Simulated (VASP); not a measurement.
# Al9Zn8Ga7O32 (P1) in VASP: single point with PBEsol

Aim: the single point of Al9Zn8Ga7O32 with PBEsol.

Everything below comes from runs of VASP 6.6.1. Logs are shortened: lines on timing, memory, paths and dates and some standing lists are left out, and cuts for length are marked.

**1. The cell of the first run**

The typed cell holds 56 atoms: a = 8.201 Å, b = 8.201 Å, c = 8.201 Å, α = 90.00°, β = 90.00°, γ = 90.00°.

**2. Single point, PBEsol**

INCAR reads:

```
SYSTEM = Al9Zn8Ga7O32
ALGO = Normal
EDIFF = 1E-6
ENCUT = 600
GGA = PS
GGA_COMPAT = .False.
ISIF = 2
ISMEAR = -1
ISYM = 0
LASPH = .True.
LCHARG = .False.
LREAL = Auto
LWAVE = .False.
NBANDS = 237
NELM = 120
PREC = Accurate
SIGMA = 0.05
```

KPOINTS reads:

```
Automatic mesh
0
Gamma
  1 1 1
  0.25 0.25 0.25
```

POSCAR reads:

```
Al9Zn8Ga7O32
1.0
    8.2010657551      0.0000000000      0.0000000000
    0.0000000000      8.2010657551      0.0000000000
    0.0000000000      0.0000000000      8.2010657551
Zn Ga O Al
8 7 32 9
Direct
    0.8758620000      0.3752960000      0.3737840000
    0.3742710000      0.8736120000      0.3739310000
    0.3740150000      0.3755240000      0.8758980000
    0.1261270000      0.1259310000      0.1298500000
    0.8759820000      0.8734300000      0.8757360000
    0.6242840000      0.6240690000      0.1298200000
    0.6241850000      0.1255220000      0.6201790000
    0.1259860000      0.6239980000      0.6205160000
    0.5019660000      0.9985810000      0.0011880000
    0.7512480000      0.2510180000      0.0042320000
    0.2499010000      0.7468020000      0.0003680000
    0.7490660000      0.7509430000      0.4985350000
    0.2511580000      0.9985530000      0.7456050000
    0.7487590000      0.5011210000      0.7512060000
    0.0016680000      0.2507290000      0.7486060000
    0.5166890000      0.0148280000      0.2441220000
    0.7335620000      0.2343820000      0.2445980000
    0.5095070000      0.2408440000      0.0194020000
    0.7426940000      0.0102470000      0.0191330000
    0.0141790000      0.5146490000      0.2381240000
    0.2343850000      0.7324660000      0.2420380000
    0.0087810000      0.7337760000      0.0166200000
    0.2339890000      0.5061210000      0.0183240000
    0.0095570000      0.0082260000      0.7300770000
    0.2422020000      0.2399060000      0.7300900000
    0.0167950000      0.2353060000      0.5059190000
    0.2345880000      0.0165540000      0.5041700000
    0.2655620000      0.2644240000      0.2646360000
    0.4844590000      0.4857220000      0.2651940000
    0.4843690000      0.2645850000      0.4858820000
    0.2627550000      0.4838580000      0.4843150000
    0.5065290000      0.5143050000      0.7337820000
    0.7318790000      0.7409080000      0.7390750000
    0.5066860000      0.7329760000      0.5139790000
    0.7314410000      0.5093250000      0.5087600000
    0.7657840000      0.7666670000      0.2586960000
    0.9865550000      0.9851310000      0.2625620000
    0.9919280000      0.7656840000      0.4830440000
    0.7674770000      0.9925690000      0.4834640000
    0.7605930000      0.2608720000      0.7621080000
    0.9910900000      0.4925500000      0.7678040000
    0.9924590000      0.2672510000      0.9916650000
    0.7678390000      0.4909310000      0.9933860000
    0.2667030000      0.7580120000      0.7585530000
    0.4919890000      0.9817050000      0.7578220000
    0.4904940000      0.7568400000      0.9828610000
    0.2609270000      0.9881490000      0.9884640000
    0.7516980000      0.0008310000      0.2517370000
    0.0009170000      0.5004050000      0.0035080000
    0.0012670000      0.0007110000      0.4955340000
    0.4967830000      0.4989330000      0.4993770000
    0.2504630000      0.2502100000      0.4966210000
    0.2490960000      0.4983110000      0.2516740000
    0.4995410000      0.2501980000      0.2531660000
    0.0001970000      0.7497970000      0.2500160000
    0.4988150000      0.7477010000      0.7479650000
```

Potentials or basis: VASP PAW PBE potentials, release 64 (Zn, Ga_d, O, Al).

Launch:

```
cat potpaw_PBE.64/Zn/POTCAR potpaw_PBE.64/Ga_d/POTCAR potpaw_PBE.64/O/POTCAR potpaw_PBE.64/Al/POTCAR > POTCAR
mpirun -np 1 vasp_std > vasp.out
```

OUTCAR:

```text
SYSTEM = Al9Zn8Ga7O32
   EDIFF = 1E-6
   ENCUT = 600
   GGA = PS
   ISIF = 2
   ISMEAR = -1
   ISYM = 0
   LASPH = .True.
   LREAL = Auto
   NELM = 120
   PREC = Accurate

 ion  position               nearest neighbor table
   1  0.876  0.375  0.374-  17 1.95  26 1.96  20 1.96  35 1.96
   2  0.374  0.874  0.374-  21 1.96  27 1.96  34 1.96  16 1.96
   3  0.374  0.376  0.876-  23 1.96  32 1.96  25 1.96  18 1.96
   4  0.126  0.126  0.130-  28 1.95  37 1.96  42 1.96  47 1.96
   5  0.876  0.873  0.876-  22 1.96  33 1.96  19 1.96  24 1.96
   6  0.624  0.624  0.130-  43 1.96  36 1.96  29 1.96  46 1.96
   7  0.624  0.126  0.620-  39 1.96  30 1.96  40 1.96  45 1.96
   8  0.126  0.624  0.621-  44 1.95  31 1.96  38 1.96  41 1.96
   9  0.502  0.999  0.001-  47 1.98  19 1.98  46 1.99  18 1.99  16 2.00  45 2.00  48 2.90  10 2.91
                            54 2.92  56 2.92
  10  0.751  0.251  0.004-  43 1.97  19 1.98  17 1.98  42 1.99  18 1.99  40 1.99  48 2.89  49 2.89
                            54 2.90   9 2.91  14 2.92
  11  0.250  0.747  0.000-  46 1.98  23 1.98  47 1.98  22 1.98  21 1.99  44 1.99  49 2.87  55 2.90
                            53 2.90  56 2.91
  12  0.749  0.751  0.499-  36 1.98  33 1.98  35 1.99  39 1.99  34 2.00  38 2.00  48 2.88  55 2.90
                            56 2.90  50 2.91  14 2.91  51 2.92
  13  0.251  0.999  0.746-  44 1.98  45 1.98  25 1.98  24 1.99  27 1.99  47 2.00  56 2.89  50 2.90
                            52 2.90  15 2.91
  14  0.749  0.501  0.751-  33 1.97  40 1.97  41 1.99  43 1.99  35 1.99  32 1.99  56 2.88  12 2.91
                            10 2.92  15 2.92  51 2.92  49 2.93
  15  0.002  0.251  0.749-  25 1.98  40 1.98  41 1.99  24 2.00  26 2.00  42 2.00  52 2.90  13 2.91
                            50 2.92  14 2.92  49 2.93
[... 33 lines left out ...]
                            10 2.89  55 2.90   9 2.90  54 2.91
  49  0.001  0.500  0.004-  43 1.91  42 1.92  23 1.92  22 1.92  20 1.93  41 1.94  11 2.87  55 2.88
                            53 2.88  10 2.89  14 2.93  15 2.93
  50  0.001  0.001  0.496-  37 1.92  27 1.92  39 1.92  24 1.93  26 1.93  38 1.93  48 2.86  55 2.88
                            52 2.89  13 2.90  12 2.91  15 2.92
  51  0.497  0.499  0.499-  34 1.92  29 1.93  31 1.93  30 1.93  35 1.93  32 1.93  54 2.87  52 2.87
                            53 2.87  56 2.88  14 2.92  12 2.92
  52  0.250  0.250  0.497-  28 1.91  25 1.92  31 1.92  27 1.92  26 1.92  30 1.92  54 2.86  53 2.86
                            51 2.87  50 2.89  13 2.90  15 2.90
  53  0.249  0.498  0.252-  31 1.91  23 1.92  21 1.93  28 1.93  20 1.93  29 1.94  52 2.86  51 2.87
                            49 2.88  54 2.89  11 2.90  55 2.90
  54  0.500  0.250  0.253-  30 1.92  18 1.92  28 1.92  17 1.92  16 1.94  29 1.94  52 2.86  51 2.87
                            53 2.89  10 2.90  48 2.91   9 2.92
  55  0.000  0.750  0.250-  38 1.92  22 1.92  21 1.93  36 1.93  20 1.93  37 1.94  49 2.88  50 2.88
                            11 2.90  48 2.90  12 2.90  53 2.90
  56  0.499  0.748  0.748-  44 1.91  33 1.91  32 1.92  45 1.92  34 1.92  46 1.93  14 2.88  51 2.88
                            13 2.89  12 2.90  11 2.91   9 2.92

IMPORTANT INFORMATION: All symmetrisations will be switched off!
NOSYMM: (Re-)initialisation of all symmetry stuff for point group C_1.

----------------------------------------------------------------------------------------

                                     Primitive cell

  volume of cell :     551.5830

  direct lattice vectors                    reciprocal lattice vectors
     8.201065755  0.000000000  0.000000000     0.121935372  0.000000000  0.000000000
     0.000000000  8.201065755  0.000000000     0.000000000  0.121935372  0.000000000
     0.000000000  0.000000000  8.201065755     0.000000000  0.000000000  0.121935372

  length of vectors
     8.201065755  8.201065755  8.201065755     0.121935372  0.121935372  0.121935372

  position of ions in fractional coordinates (direct lattice)
     0.875862000  0.375296000  0.373784000
     0.374271000  0.873612000  0.373931000
     0.374015000  0.375524000  0.875898000
     0.126127000  0.125931000  0.129850000
     0.875982000  0.873430000  0.875736000
     0.624284000  0.624069000  0.129820000
[... 48 lines left out ...]
     0.000197000  0.749797000  0.250016000
     0.498815000  0.747701000  0.747965000

  ion indices of the primitive-cell ions
   primitive index   ion index
                 1           1
                 2           2
                 3           3
                 4           4
                 5           5
                 6           6
[... 48 lines left out ...]
                55          55
                56          56

----------------------------------------------------------------------------------------

 KPOINTS: Automatic mesh

Automatic generation of k-mesh.
 Grid dimensions read from file:
 generate k-points for:    1    1    1

 Generating k-lattice:

  Cartesian coordinates                     Fractional coordinates (reciprocal lattice)
     0.121935372  0.000000000  0.000000000     1.000000000  0.000000000  0.000000000
     0.000000000  0.121935372  0.000000000     0.000000000  1.000000000  0.000000000
     0.000000000  0.000000000  0.121935372     0.000000000  0.000000000  1.000000000

  Length of vectors
     0.121935372  0.121935372  0.121935372

  Shift w.r.t. Gamma in fractional coordinates (k-lattice)
     0.250000000  0.250000000  0.250000000

 Subroutine IBZKPT returns following result:
 ===========================================

 Found      4 irreducible k-points:

 Following reciprocal coordinates:
            Coordinates               Weight
  0.250000  0.250000  0.250000      2.000000
 -0.250000  0.250000  0.250000      2.000000
 -0.250000 -0.250000  0.250000      2.000000
  0.250000 -0.250000  0.250000      2.000000
   k-points           NKPTS =      4   k-points in BZ     NKDIM =      4   number of bands    NBANDS=    237
   number of dos      NEDOS =    301   number of ions     NIONS =     56
   total plane-waves  NPLWV = 343000
   dimension x,y,z NGX =    70 NGY =   70 NGZ =   70
   dimension x,y,z NGXF=   140 NGYF=  140 NGZF=  140
   ions per type =               8   7  32   9
   NGX,Y,Z   is equivalent  to a cutoff of  14.19, 14.19, 14.19 a.u.
   NGXF,Y,Z  is equivalent  to a cutoff of  28.38, 28.38, 28.38 a.u.
 SYSTEM =  Al9Zn8Ga7O32
   PREC   = accura    normal or accurate (medium, high low for compatibility)
   ISTART =      0    job   : 0-new  1-cont  2-samecut
   ICHARG =      2    charge: 1-file 2-atom 10-const
   ISPIN  =      1    spin polarized calculation?
   LNONCOLLINEAR =      F non collinear calculations
   LSORBIT =      F    spin-orbit coupling
   LASPH  =      T    aspherical Exc in radial PAW
   ENCUT  =  600.0 eV  44.10 Ry    6.64 a.u.  16.38 16.38 16.38*2*pi/ulx,y,z
   NELM   =    120;   NELMIN=  2; NELMDL= -5     # of ELM steps
   EDIFF  = 0.1E-05   stopping-criterion for ELM
   LREAL  =      T    real-space projection
   EDIFFG = 0.1E-04   stopping-criterion for IOM
   NSW    =      0    number of steps for IOM
   IBRION =     -1    ionic relax: 0-MD 1-quasi-New 2-CG
   NFREE  =      0    steps in history (QN), initial steepest desc. (CG)
   ISIF   =      2    stress and relaxation
   ISYM   =      0    0-nonsym 1-usesym 2-fastsym
   POTIM  = 0.5000    time-step for ionic-motion
   TEBEG  =    0.0;   TEEND  =   0.0 temperature during run
   PSTRESS=    0.0 pullay stress
   NELECT =     406.0000    total number of electrons
   NUPDOWN=      -1.0000    fix difference up-down
   EMIN   =  10.00;   EMAX   =-10.00  energy-range for DOS
   EFERMI =   0.00;   METHOD = LEGACY
   ISMEAR =    -1;   SIGMA  =   0.05  broadening in eV -4-tet -1-fermi 0-gaus
   EFERMI_NEDOS =   21; number of points for ismear=-14 and -15
   IALGO  =     38    algorithm
   IMIX   =      4    mixing-type and parameters
     AMIX     =   0.40;   BMIX     =  1.00
     AMIX_MAG =   1.60;   BMIX_MAG =  1.00
  volume/ion in A,a.u.               =       9.85        66.47
  Fermi-wavevector in a.u.,A,eV,Ry     =   1.478132  2.793264 29.727018  2.184874
  Thomas-Fermi vector in A             =   2.592451
   LORBIT       =      0    0 simple, 1 ext, 2 COOP (PROOUT), +10 PAW based schemes
   GGA     = PS    functional components
   LHFCALC =     F    Hartree Fock is set to
   AEXX    =    0.0000 exact exchange contribution
   IVDW    =     0    specifies the selected vdW correction
   LEPSILON=     F    determine dielectric tensor
   LRPA    =     F    only Hartree local field effects (RPA)
 non-spin polarized calculation
  energy-cutoff  :      600.00
  volume of cell :      551.58
 maximum number of plane-waves:     18430
 NGX is ok and might be reduce to    70
   NGX = 33   NGY = 33   NGZ = 33

 number of electron     405.9999935 magnetization

 Free energy of the ion-electron system (eV)
  ---------------------------------------------------
  ext. energy  EPLUGINS =         0.00000000
  ---------------------------------------------------
  free energy    TOTEN  =      -369.62028128 eV

  energy without entropy =     -369.62028128  energy(sigma->0) =     -369.62028128

 E-fermi :   4.9154     XC(G=0): -11.8234

 val. band max:        3.6013055981   @ k =   0.2500   0.2500   0.2500
 cond. band min:       7.9283323552   @ k =   0.2500   0.2500   0.2500
 fundamental gap:      4.3270267572
 Fermi energy:         4.9153679074

 k-point     1 :       0.2500    0.2500    0.2500
  band No.  band energies     occupation
      1     -15.0565      2.00000
      2     -14.7021      2.00000
      3     -14.6912      2.00000
      4     -14.6827      2.00000
      5     -14.2068      2.00000
      6     -14.1891      2.00000
[... 861 lines left out ...]
    214      10.7980      0.00000
    215      10.9658      0.00000
 [bands above 215 left out]

------------------------ aborting loop because EDIFF is reached ----------------------------------------

  FORCE on cell =-STRESS in cart. coord.  units (eV):
  Direction    XX          YY          ZZ          XY          YZ          ZX
  --------------------------------------------------------------------------------------
  -------------------------------------------------------------------------------------
  Total        1.3194803      1.1487648      1.4517832      0.9467223     -1.9764626     -0.6779529
  in kB        3.8326804      3.3368048      4.2169793      2.7499343     -5.7410099     -1.9692427
  external PRESSURE =       3.7954882 kB  Pullay stress =       0.0000000 kB

 VOLUME and BASIS-vectors are now :
 -----------------------------------------------------------------------------
  energy-cutoff  :      600.00
  volume of cell :      551.58
      direct lattice vectors                 reciprocal lattice vectors
     8.201065755  0.000000000  0.000000000     0.121935372  0.000000000  0.000000000
     0.000000000  8.201065755  0.000000000     0.000000000  0.121935372  0.000000000
     0.000000000  0.000000000  8.201065755     0.000000000  0.000000000  0.121935372

 POSITION                                       TOTAL-FORCE (eV/Angst)
 -----------------------------------------------------------------------------------
      7.18300      3.07783      3.06543         0.010428      0.010480      0.009312
      3.06942      7.16455      3.06663         0.005598      0.017731      0.003233
      3.06732      3.07970      7.18330         0.004498      0.006255      0.000851
      1.03438      1.03277      1.06491        -0.004315     -0.009372     -0.006405
      7.18399      7.16306      7.18197         0.013609      0.014932      0.000351
      5.11979      5.11803      1.06466        -0.011176     -0.008087     -0.006057
[... 48 lines left out ...]
      0.00162      6.14913      2.05040         0.007628      0.000449      0.000135
      4.09081      6.13195      6.13411         0.003000      0.001711     -0.000027
 -----------------------------------------------------------------------------------
    total drift:                               -0.006945     -0.002825     -0.011739

  FREE ENERGIE OF THE ION-ELECTRON SYSTEM (eV)
  ---------------------------------------------------
  free  energy   TOTEN  =      -369.6202812843 eV

  energy  without entropy=     -369.6202812843  energy(sigma->0) =     -369.62028128
```

Run time: 41 min. Hardware: 1 thread of Intel Xeon Platinum 8259CL at 2.50GHz (Skylake/Cascade Lake), shared host; peak memory 0.97 GiB.

Results:

```yaml
Free_energy: -369.6203 eV
Pressure: 0.4 GPa
Largest_force: 0.062 eV/Å
Band_gap_on_the_k_mesh: 4.33 eV
```

Forces on the atoms (eV/Å):
```
Zn   0.010  0.010  0.009
Zn   0.006  0.018  0.003
Zn   0.004  0.006  0.001
Zn  -0.004 -0.009 -0.006
Zn   0.014  0.015  0.000
Zn  -0.011 -0.008 -0.006
Zn  -0.013 -0.013 -0.008
Zn  -0.010 -0.018 -0.006
Ga  -0.005  0.004 -0.004
Ga   0.004 -0.006 -0.002
Ga  -0.003  0.002 -0.008
Ga   0.001  0.005  0.004
Ga   0.001  0.008 -0.002
Ga  -0.006 -0.006  0.001
Ga   0.007 -0.001 -0.002
O    0.019  0.015 -0.019
O   -0.027 -0.023  0.012
O   -0.007 -0.010  0.034
O   -0.012 -0.010  0.035
O    0.025  0.029 -0.044
O   -0.024 -0.030  0.010
O    0.001 -0.043  0.043
O   -0.044  0.005  0.044
O    0.010  0.010 -0.031
O    0.002  0.001 -0.041
O    0.038 -0.042 -0.002
O   -0.048  0.036 -0.006
O    0.018  0.014  0.010
O   -0.027 -0.024  0.046
O   -0.023  0.049 -0.026
O    0.043 -0.019 -0.028
O    0.008  0.037 -0.039
O   -0.039  0.000  0.004
O    0.004 -0.045  0.036
O   -0.037  0.012  0.010
O    0.024  0.026 -0.012
O   -0.029 -0.031  0.045
O   -0.006  0.041 -0.036
O    0.044 -0.003 -0.043
O    0.010  0.013  0.014
O   -0.014 -0.009  0.037
O   -0.017  0.042 -0.012
O    0.040 -0.009 -0.013
O    0.038 -0.003  0.001
O    0.007 -0.031  0.013
O    0.014  0.006 -0.028
O    0.005 -0.008 -0.005
Al   0.000 -0.001  0.001
Al   0.003  0.002 -0.003
Al   0.001  0.006  0.007
Al  -0.006 -0.006  0.006
Al  -0.003 -0.003  0.006
Al   0.002 -0.005 -0.004
Al   0.000  0.001  0.003
Al   0.008  0.000  0.000
Al   0.003  0.002  0.000
```

Stress tensor (GPa, compression positive):
```
 0.38  0.27 -0.20
 0.27  0.33 -0.57
-0.20 -0.57  0.42
```

Caveat: the PAW data sets were made with another functional, which shifts forces and pressure a little; a shifted mesh leaves out Γ, where band edges can lie.
